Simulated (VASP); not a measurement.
Method: PBE GGA, VASP's PBE PAW potentials (set 64) (plane waves; VASP).

The input files of a VASP run:

**POSCAR**
```
Ge
5.664130
  0.0000000000   0.5000000000   0.5000000000
  0.5000000000   0.0000000000   0.5000000000
  0.5000000000   0.5000000000   0.0000000000
Ge
4
direct
  0.6250000000   0.6250000000   0.6250000000
  0.1250000000   0.6250000000   0.6250000000
  0.6250000000   0.6250000000   0.1250000000
  0.6250000000   0.1250000000   0.6250000000
```

INCAR:
```
SYSTEM=Ge
PREC=Accurate; ENCUT=300; LREAL=.False.
LASPH=.True.
EDIFF=1E-6; NELM=100; ALGO=Normal
LMAXMIX=4
ISMEAR=0; SIGMA=0.1
GGA=PE
ISIF=2
LWAVE=.False.; LCHARG=.False.
```

**KPOINTS**
```
Regular mesh
0
Gamma
2 2 2
0 0 0
```

POTCAR, in this order: Ge_d (PBE.64 set). Program: vasp_std.

What VASP printed:

OUTCAR:
```
 ion  position               nearest neighbor table
   1  0.625  0.625  0.625-   2 2.00   3 2.00   4 2.00   3 2.00   4 2.00   2 2.00
   2  0.125  0.625  0.625-   1 2.00   3 2.00   4 2.00   1 2.00   3 2.00   4 2.00
   3  0.625  0.625  0.125-   1 2.00   1 2.00   2 2.00   4 2.00   4 2.00   2 2.00
   4  0.625  0.125  0.625-   1 2.00   3 2.00   1 2.00   2 2.00   3 2.00   2 2.00
  LATTYP: Found a face centered cubic cell.
 ALAT       =     5.6641300000
 Subroutine PRICEL returns:
 Original cell was already a primitive cell.
 Subroutine GETGRP returns: Found 48 space group operations
The static configuration has the point symmetry T_d .
 The point group associated with its full space group is O_h .
The dynamic configuration has the point symmetry T_d .
 Subroutine INISYM returns: Found 48 space group operations
 Subroutine IBZKPT returns following result:
 Found      3 irreducible k-points:

 Following reciprocal coordinates:
            Coordinates               Weight
  0.000000  0.000000  0.000000      1.000000
  0.500000  0.000000  0.000000      4.000000
  0.500000  0.500000  0.000000      3.000000
   k-points           NKPTS =      3   k-points in BZ     NKDIM =      3   number of bands    NBANDS=     33
   number of dos      NEDOS =    301   number of ions     NIONS =      4
   total plane-waves  NPLWV =  13824
   dimension x,y,z NGX =    24 NGY =   24 NGZ =   24
   dimension x,y,z NGXF=    48 NGYF=   48 NGZF=   48
   ions per type =               4
   PREC   = accura    normal or accurate (medium, high low for compatibility)
   ISTART =      0    job   : 0-new  1-cont  2-samecut
   ICHARG =      2    charge: 1-file 2-atom 10-const
   ISPIN  =      1    spin polarized calculation?
   LNONCOLLINEAR =      F non collinear calculations
   LSORBIT =      F    spin-orbit coupling
   INIWAV =      1    electr: 0-lowe 1-rand  2-diag
   ENCUT  =  300.0 eV  22.05 Ry    4.70 a.u.   5.66  5.66  5.66*2*pi/ulx,y,z
   NELM   =    100;   NELMIN=  2; NELMDL= -5     # of ELM steps
   EDIFF  = 0.1E-05   stopping-criterion for ELM
   LREAL  =      F    real-space projection
   NLSPLINE    = F    spline interpolate recip. space projectors
...
```

OSZICAR:
```
       N       E                     dE             d eps       ncg     rms          rms(c)
DAV:   1     0.361929739871E+03    0.36193E+03   -0.20631E+04   254   0.405E+03
DAV:   2     0.567514791167E+02   -0.30518E+03   -0.30119E+03   198   0.559E+02
DAV:   3     0.111355464945E+02   -0.45616E+02   -0.45208E+02   223   0.168E+02
DAV:   4     0.966413359888E+01   -0.14714E+01   -0.14611E+01   201   0.372E+01
DAV:   5     0.963599424944E+01   -0.28139E-01   -0.28108E-01   227   0.476E+00    0.122E+01
DAV:   6     0.108987725616E+02    0.12628E+01   -0.15772E+00   282   0.980E+00    0.693E+00
DAV:   7     0.113743161080E+02    0.47554E+00   -0.81364E-01   248   0.693E+00    0.128E+00
DAV:   8     0.114007213998E+02    0.26405E-01   -0.23566E-01   234   0.447E+00    0.589E-01
DAV:   9     0.114097687984E+02    0.90474E-02   -0.43886E-02   235   0.234E+00    0.268E-01
DAV:  10     0.114098018980E+02    0.33100E-04   -0.35557E-03   259   0.806E-01    0.119E-01
DAV:  11     0.114097765882E+02   -0.25310E-04   -0.36815E-04   226   0.168E-01    0.220E-02
DAV:  12     0.114098271702E+02    0.50582E-04   -0.11919E-04   240   0.245E-01    0.254E-02
DAV:  13     0.114098252668E+02   -0.19034E-05   -0.10994E-05   250   0.438E-02    0.943E-03
DAV:  14     0.114098236412E+02   -0.16256E-05   -0.46064E-06   185   0.252E-02    0.301E-03
DAV:  15     0.114098234842E+02   -0.15705E-06   -0.81560E-07   145   0.969E-03
   1 F= 0.11409823E+02 E0= 0.11444361E+02  d E =-.690746E-01
```

OUTCAR:
```
------------------------ aborting loop because EDIFF is reached ----------------------------------------
  FORCE on cell =-STRESS in cart. coord.  units (eV):
  Direction    XX          YY          ZZ          XY          YZ          ZX
  --------------------------------------------------------------------------------------
  Total       77.0373350     77.0373350     77.0373350     -0.0000000      0.0000000     -0.0000000
  in kB     2716.8908214   2716.8908214   2716.8908214     -0.0000000      0.0000000     -0.0000000
  external PRESSURE =    2716.8908214 kB  Pullay stress =       0.0000000 kB
  volume of cell :       45.43
      direct lattice vectors                 reciprocal lattice vectors
     0.000000000  2.832065000  2.832065000    -0.176549620  0.176549620  0.176549620
     2.832065000  0.000000000  2.832065000     0.176549620 -0.176549620  0.176549620
     2.832065000  2.832065000  0.000000000     0.176549620  0.176549620 -0.176549620
 POSITION                                       TOTAL-FORCE (eV/Angst)
 -----------------------------------------------------------------------------------
      3.54008      3.54008      3.54008        -0.000000      0.000000     -0.000000
      3.54008      2.12405      2.12405         0.000000     -0.000000     -0.000000
      2.12405      2.12405      3.54008        -0.000000     -0.000000      0.000000
      2.12405      3.54008      2.12405        -0.000000     -0.000000      0.000000
 -----------------------------------------------------------------------------------
    total drift:                                0.000000     -0.000000     -0.000000
  FREE ENERGIE OF THE ION-ELECTRON SYSTEM (eV)
  ---------------------------------------------------
  free  energy   TOTEN  =        11.4098234842 eV

  energy  without entropy=       11.4788981248  energy(sigma->0) =       11.44436080
```
(Selected blocks of OUTCAR.)

At this cut-off the stress carries a Pulay error, which pulls relaxed volumes low.

The cell is hypothetical and isn't real germanium, though it was built from a Ge entry of the Crystallography Open Database: its atoms sit on other sites than in the diamond structure and are packed far too densely, hence the huge pressure and the positive energy. The cell was not relaxed at this level. The k-mesh is coarse (spacing up to 0.96 per Å, 2π included), so the numbers may not be converged in it. The run is one of a series of settings (KPOINTS 2×2×2 Γ-centred mesh against the base run), some of them coarse on purpose.
